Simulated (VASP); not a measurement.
A convergence study with VASP on Pb (fcc): a few settings are varied, all else stays as given below, so the limit is that of these other settings.

```yaml
crystal:
  lattice:
    - [0.00000, 2.47500, 2.47500]
    - [2.47500, 0.00000, 2.47500]
    - [2.47500, 2.47500, 0.00000]
  atoms:
    - { symbol: Pb, position: [0.00000, 0.00000, 0.00000] }
```

Calculation: PBE GGA, VASP's PBE PAW potentials (set 64) (plane waves; VASP 6.6.1). The last row used: 550 eV cut-off, 20×20×20 Γ-centred mesh, second-order Methfessel-Paxton smearing of 0.40 eV, potentials Pb_d.

Unless said otherwise, spin-orbit coupling is left out, though it shifts the bands of the heavy elements here.

| setting | E (eV/atom) | pressure (GPa) | irreducible k-points |
|---|---|---|---|
| ISMEAR = -1, SIGMA = 0.01, 7×7×7 mesh | -3.5612 | 2.81 | 20 |
| ISMEAR = -1, SIGMA = 0.1, 7×7×7 mesh | -3.5625 | 2.83 | 20 |
| ISMEAR = 0, SIGMA = 0.01, 7×7×7 mesh | -3.5610 | 2.80 | 20 |
| ISMEAR = 0, SIGMA = 0.1, 7×7×7 mesh | -3.5620 | 2.85 | 20 |
| ISMEAR = 1, SIGMA = 0.01, 7×7×7 mesh | -3.5610 | 2.80 | 20 |
| ISMEAR = 1, SIGMA = 0.2, 7×7×7 mesh | [?] | [?] | 20 |
| ISMEAR = 2, SIGMA = 0.05, 7×7×7 mesh | -3.5611 | 2.73 | 20 |
| ISMEAR = 2, SIGMA = 0.2, 7×7×7 mesh | [?] | 2.83 | 20 |
| ISMEAR = -1, SIGMA = 0.01, 14×14×14 mesh | -3.5548 | 2.37 | 104 |
| ISMEAR = -1, SIGMA = 0.2, 14×14×14 mesh | -3.5538 | 2.50 | 104 |
| ISMEAR = 0, SIGMA = 0.01, 14×14×14 mesh | -3.5547 | 2.36 | 104 |
| ISMEAR = 0, SIGMA = 0.2, 14×14×14 mesh | -3.5550 | 2.41 | 104 |
| ISMEAR = 1, SIGMA = 0.01, 14×14×14 mesh | -3.5547 | 2.35 | 104 |
| ISMEAR = 1, SIGMA = 0.4, 14×14×14 mesh | -3.5554 | 2.38 | 104 |
| ISMEAR = 2, SIGMA = 0.05, 14×14×14 mesh | -3.5549 | 2.37 | 104 |
| ISMEAR = 2, SIGMA = 0.4, 14×14×14 mesh | -3.5552 | 2.41 | 104 |
| ISMEAR = -1, SIGMA = 0.05, 20×20×20 mesh | -3.5520 | 2.36 | 256 |
| ISMEAR = -1, SIGMA = 0.2, 20×20×20 mesh | -3.5519 | 2.50 | 256 |
| ISMEAR = 0, SIGMA = 0.05, 20×20×20 mesh | -3.5516 | 2.33 | 256 |
| ISMEAR = 0, SIGMA = 0.2, 20×20×20 mesh | -3.5523 | 2.38 | 256 |
| ISMEAR = 1, SIGMA = 0.05, 20×20×20 mesh | -3.5516 | 2.32 | 256 |
| ISMEAR = 1, SIGMA = 0.4, 20×20×20 mesh | -3.5525 | 2.37 | 256 |
| ISMEAR = 2, SIGMA = 0.1, 20×20×20 mesh | -3.5516 | 2.33 | 256 |
| ISMEAR = 2, SIGMA = 0.4, 20×20×20 mesh | -3.5525 | 2.37 | 256 |

What belongs in the gaps?

- ISMEAR = 2, SIGMA = 0.2, 7×7×7 mesh, E (eV/atom): -3.5609
- ISMEAR = 1, SIGMA = 0.2, 7×7×7 mesh, E (eV/atom): -3.5614
- ISMEAR = 1, SIGMA = 0.2, 7×7×7 mesh, pressure (GPa): 2.84

Left out are rungs that failed or repeat a setting and relaxations that didn't move; long series are thinned to 24 rows.

The compound is Pb in the fcc structure. The cell was not relaxed at this level.
